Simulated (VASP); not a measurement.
# LaP (F-43m) in VASP: a series of runs, part 2 of 2

VASP 6.6.1.

## Step 4: Single point, r2SCAN

This run uses another cell than the first one, of 33.39 Å³/atom.

File POSCAR:

```
LaP
1.0
    0.0000000000      3.2200000000      3.2200000000
    3.2200000000      0.0000000000      3.2200000000
    3.2200000000      3.2200000000      0.0000000000
La P
1 1
Direct
    0.0000000000      0.0000000000      0.0000000000
    0.2500000000      0.2500000000      0.2500000000
```

File INCAR.step1:

```
PREC = Accurate
ENCUT = 550
ISMEAR = -1
SIGMA = 0.05
LREAL = F
LASPH = T
NELM = 200
NBANDS = 15
GGA = PE
ALGO = Normal
EDIFF = 1E-5
LWAVE = T
LCHARG = F
GGA_COMPAT = F
LMAXMIX = 6
```

File INCAR.step2:

```
PREC = Accurate
ENCUT = 550
EDIFF = 1E-6
ISMEAR = -1
SIGMA = 0.05
LREAL = F
LASPH = T
NELM = 200
ALGO = Normal
ISIF = 2
LWAVE = F
LCHARG = F
METAGGA = R2SCAN
LMIXTAU = T
NBANDS = 15
ISTART = 1
GGA_COMPAT = F
LMAXMIX = 6
```

File KPOINTS:

```
Automatic mesh
0
Gamma
  6 6 6
```

Potentials or basis: VASP PAW PBE potentials, release 64 (La, P).

The run is started by

```bash
$ cat potpaw_PBE.64/La/POTCAR potpaw_PBE.64/P/POTCAR > POTCAR
$ cp INCAR.step1 INCAR
$ mpirun -np 1 vasp_std > vasp.out
$ cp INCAR.step2 INCAR
$ mpirun -np 1 vasp_std > vasp.out
```

OUTCAR:

```text
PREC = Accurate
   ENCUT = 550
   EDIFF = 1E-6
   ISMEAR = -1
   LREAL = F
   LASPH = T
   NELM = 200
   ISIF = 2
   METAGGA = R2SCAN
   ISTART = 1

 ion  position               nearest neighbor table
   1  0.000  0.000  0.000-   2 2.79   2 2.79   2 2.79   2 2.79
   2  0.250  0.250  0.250-   1 2.79   1 2.79   1 2.79   1 2.79

  LATTYP: Found a face centered cubic cell.
 ALAT       =     6.4400000000

  Lattice vectors:

 A1 = (   0.0000000000,   3.2200000000,   3.2200000000)
[... 462 lines left out ...]
------------------------ aborting loop because EDIFF is reached ----------------------------------------

  FORCE on cell =-STRESS in cart. coord.  units (eV):
  Direction    XX          YY          ZZ          XY          YZ          ZX
  --------------------------------------------------------------------------------------
  -------------------------------------------------------------------------------------
  Total        2.0278246      2.0278246      2.0278246      0.0000000     -0.0000000      0.0000000
  in kB       48.6567786     48.6567786     48.6567786      0.0000000     -0.0000000      0.0000000
  external PRESSURE =      48.6567786 kB  Pullay stress =       0.0000000 kB

 VOLUME and BASIS-vectors are now :
 -----------------------------------------------------------------------------
  energy-cutoff  :      550.00
  volume of cell :       66.77
      direct lattice vectors                 reciprocal lattice vectors
     0.000000000  3.220000000  3.220000000    -0.155279503  0.155279503  0.155279503
     3.220000000  0.000000000  3.220000000     0.155279503 -0.155279503  0.155279503
     3.220000000  3.220000000  0.000000000     0.155279503  0.155279503 -0.155279503

 POSITION                                       TOTAL-FORCE (eV/Angst)
 -----------------------------------------------------------------------------------
      0.00000      0.00000      0.00000         0.000000     -0.000000      0.000000
      1.61000      1.61000      1.61000        -0.000000      0.000000     -0.000000
 -----------------------------------------------------------------------------------
    total drift:                               -0.000000     -0.000000      0.000000

  FREE ENERGIE OF THE ION-ELECTRON SYSTEM (eV)
  ---------------------------------------------------
  free  energy   TOTEN  =       -41.3051559484 eV

  energy  without entropy=      -41.3051559364  energy(sigma->0) =      -41.30515594
```

OSZICAR.step1:

```text
N       E                     dE             d eps       ncg     rms          rms(c)
DAV:   1     0.143780829381E+03    0.14378E+03   -0.57945E+03   480   0.131E+03
DAV:   2     0.380449782728E+01   -0.13998E+03   -0.12763E+03   635   0.194E+02
DAV:   3    -0.124967666408E+02   -0.16301E+02   -0.15996E+02   682   0.114E+02
DAV:   4    -0.133417612123E+02   -0.84499E+00   -0.84236E+00   946   0.193E+01
DAV:   5    -0.133592425472E+02   -0.17481E-01   -0.17479E-01   606   0.283E+00    0.509E+00
DAV:   6    -0.124983485335E+02    0.86089E+00   -0.26857E+00   762   0.706E+00    0.339E+00
DAV:   7    -0.124378059717E+02    0.60543E-01   -0.31782E-01   850   0.306E+00    0.179E+00
DAV:   8    -0.124494964672E+02   -0.11690E-01   -0.78483E-02   849   0.267E+00    0.357E-01
DAV:   9    -0.124503667970E+02   -0.87033E-03   -0.10377E-02   914   0.941E-01    0.213E-01
DAV:  10    -0.124510773549E+02   -0.71056E-03   -0.15590E-03   811   0.425E-01    0.806E-02
DAV:  11    -0.124512711057E+02   -0.19375E-03   -0.48558E-04   835   0.196E-01    0.372E-02
DAV:  12    -0.124512951912E+02   -0.24086E-04   -0.14689E-04   888   0.985E-02    0.910E-03
DAV:  13    -0.124513002240E+02   -0.50327E-05   -0.13151E-05   567   0.313E-02
   1 F= -.12451300E+02 E0= -.12451300E+02  d E =-.102200E-06
```

Wall time 50 s (1 thread of Intel Xeon 6975P-C (Granite Rapids), shared host); peak memory 0.23 GiB.

What came out:

```yaml
Free_energy: -41.3052 eV
Pressure: 4.9 GPa
Band_gap_on_the_k_mesh: 1.70 eV (least direct gap 1.71 eV)
```

Caveat: the cell stands under pressure; the PAW data sets were made with another functional, which shifts forces and pressure a little; spin-orbit coupling is left out, which moves the levels of the heavy elements. A k mesh can miss the band edges.

## Step 5: Single point, r2SCAN

This run uses another cell than the first one, of 36.46 Å³/atom.

File POSCAR:

```
LaP
1.0
    0.0000000000      3.3159885472      3.3159885472
    3.3159885472      0.0000000000      3.3159885472
    3.3159885472      3.3159885472      0.0000000000
La P
1 1
Direct
    0.0000000000      0.0000000000      0.0000000000
    0.2500000000      0.2500000000      0.2500000000
```

File INCAR.step1:

```
PREC = Accurate
ENCUT = 550
ISMEAR = -1
SIGMA = 0.05
LREAL = False
LASPH = True
NELM = 200
NBANDS = 15
GGA = PE
ALGO = Normal
EDIFF = 1E-5
LWAVE = True
LCHARG = False
GGA_COMPAT = False
LMAXMIX = 6
```

File INCAR.step2:

```
PREC = Accurate
ENCUT = 550
EDIFF = 1E-6
ISMEAR = -1
SIGMA = 0.05
LREAL = False
LASPH = True
NELM = 200
ALGO = Normal
ISIF = 2
LWAVE = False
LCHARG = False
METAGGA = R2SCAN
LMIXTAU = True
NBANDS = 15
ISTART = 1
GGA_COMPAT = False
LMAXMIX = 6
```

File KPOINTS:

```
regular mesh
0
Gamma
  6 6 6
```

The run is started by

```bash
$ cat potpaw_PBE.64/La/POTCAR potpaw_PBE.64/P/POTCAR > POTCAR
$ cp INCAR.step1 INCAR
$ mpirun -np 1 vasp_std > vasp.out
$ cp INCAR.step2 INCAR
$ mpirun -np 1 vasp_std > vasp.out
```

It took 50 s on 1 thread of Intel Xeon 6975P-C (Granite Rapids), shared host; peak memory 0.23 GiB.

The run converged. Its results:

| Property | Result |
| --- | --- |
| Free energy | -41.3913 eV |
| Pressure | -0.1 GPa |
| Band gap on the k mesh | 1.77 eV |

Levels at points of the mesh, in eV from the valence-band top:
```
           k point  band 5  band 6  band 7  band 8  band 9  band 10  band 11  band 12
(0.00, 0.00, 0.00)   -8.74   -1.26   -1.26   -1.26    2.17     3.37     3.37     3.37
(0.50, 0.00, 0.00)   -8.16   -1.09   -0.85   -0.85    2.88     3.17     3.18     3.18
(0.50, 0.50, 0.00)   -7.96   -1.89   -0.01   -0.01    1.85     3.04     3.30     3.39
```

Caveat: the PAW data sets were made with another functional, which shifts forces and pressure a little; spin-orbit coupling is left out, which moves the levels of the heavy elements. A k mesh can miss the band edges.

## Step 6: Relaxation of cell and atoms, r2SCAN

This run uses another cell than the first one, of 33.39 Å³/atom.

File POSCAR:

```
LaP
1.0
    0.0000000000      3.2200000000      3.2200000000
    3.2200000000      0.0000000000      3.2200000000
    3.2200000000      3.2200000000      0.0000000000
La P
1 1
Direct
    0.0000000000      0.0000000000      0.0000000000
    0.2500000000      0.2500000000      0.2500000000
```

File INCAR.step1:

```
SYSTEM = LaP
PREC = Accurate
ENCUT = 550
ISMEAR = -1
SIGMA = 0.05
LREAL = .False.
LASPH = .True.
NELM = 200
GGA = PE
ALGO = Normal
EDIFF = 1E-5
LWAVE = .True.
LCHARG = .False.
GGA_COMPAT = .False.
IBRION = 2
ISIF = 3
EDIFFG = -0.005
NELMIN = 4
NSW = 100
LMAXMIX = 6
```

File INCAR.step2:

```
SYSTEM = LaP
PREC = Accurate
ENCUT = 550
EDIFF = 1E-7
ISMEAR = -1
SIGMA = 0.05
LREAL = .False.
LASPH = .True.
NELM = 200
ALGO = Normal
ISIF = 3
LWAVE = .False.
LCHARG = .False.
METAGGA = R2SCAN
LMIXTAU = .True.
IBRION = 2
NSW = 80
EDIFFG = -0.03
ISTART = 1
GGA_COMPAT = .False.
NELMIN = 4
LMAXMIX = 6
```

File KPOINTS:

```
regular mesh
0
Gamma
  6 6 6
  0 0 0
```

Potentials or basis: VASP PAW PBE potentials, release 64 (La, P).

The run is started by

```bash
$ cat potpaw_PBE.64/La/POTCAR potpaw_PBE.64/P/POTCAR > POTCAR
$ cp INCAR.step1 INCAR
$ mpirun -np 1 vasp_std > vasp.out
$ cp INCAR.step2 INCAR
$ mpirun -np 1 vasp_std > vasp.out
```

It took 2.7 min on 1 thread of Intel Xeon 6975P-C (Granite Rapids), shared host; peak memory 0.24 GiB.

It converged, with:

* Free energy: -41.3907 eV
* Relaxed volume: 36.40 Å³/atom
* Relaxed cell: a = 4.687 Å, b = 4.687 Å, c = 4.687 Å, α = 60.00°, β = 60.00°, γ = 60.00°
* Space group after relaxing (to 0.1 Å): F-43m (No. 216)
* Energy gained by relaxing: 42.8 meV/atom
* Ionic steps: 3
* Pressure after relaxing: 0.0 GPa
* Band gap on the k mesh: 1.77 eV

The path:
| step | energy change (eV) | largest force (eV/Å) | pressure (GPa) | volume (Å³) |
| --- | --- | --- | --- | --- |
| 1 | 0.0000 | 0.0000 | 4.87 | 66.77 |
| 2 | -0.0503 | 0.0000 | -2.51 | 77.07 |
| 3 | -0.0855 | 0.0000 | -0.01 | 72.80 |

Final structure:
```xyz
2
Lattice="0.0000 3.3140 3.3140 3.3140 0.0000 3.3140 3.3140 3.3140 0.0000" Properties=species:S:1:pos:R:3 pbc="T T T"
La    0.0000    0.0000    0.0000
P     1.6570    1.6570    1.6570
```

Levels at points of the mesh, in eV from the valence-band top:
| k point | band 5 | band 6 | band 7 | band 8 | band 9 | band 10 | band 11 | band 12 |
| --- | --- | --- | --- | --- | --- | --- | --- | --- |
| (0.00, 0.00, 0.00) | -8.74 | -1.26 | -1.26 | -1.26 | 2.17 | 3.37 | 3.37 | 3.37 |
| (0.50, 0.00, 0.00) | -8.16 | -1.09 | -0.85 | -0.85 | 2.88 | 3.18 | 3.18 | 3.18 |
| (0.50, 0.50, 0.00) | -7.96 | -1.90 | -0.01 | -0.01 | 1.85 | 3.04 | 3.30 | 3.39 |

Caveat: the PAW data sets were made with another functional, which shifts forces and pressure a little; spin-orbit coupling is left out, which moves the levels of the heavy elements. A k mesh can miss the band edges.

## Step 7: Summary

| task | cell | gap on the mesh (eV) | pressure (GPa) |
| --- | --- | --- | --- |
| single point | a = 4.295 Å, angles 60.0°, 2 atoms | 1.40 | 19.8 |
| single point | a = 4.450 Å, angles 60.0°, 2 atoms | 1.63 | 9.9 |
| single point | a = 4.554 Å, angles 60.0°, 2 atoms | 1.70 | 4.9 |
| single point | a = 4.690 Å, angles 60.0°, 2 atoms | 1.77 | -0.1 |
| relaxation of cell and atoms | relaxed from a = 4.554 Å, angles 60.0°, 2 atoms | 1.77 | 0.0 |

Alike in all rows: level r2SCAN; potentials or basis VASP PAW PBE potentials, release 64 (La, P); no spin polarisation; k mesh 6 × 6 × 6; cutoff (eV) 550; smearing fermi-dirac 0.05 eV.

Caveats: the PAW data sets were made with another functional, which shifts forces and pressure a little; spin-orbit coupling is left out, which moves the levels of the heavy elements; the cell stands under pressure (at least some runs).

Absolute energies hang on the potentials; compare differences alone.
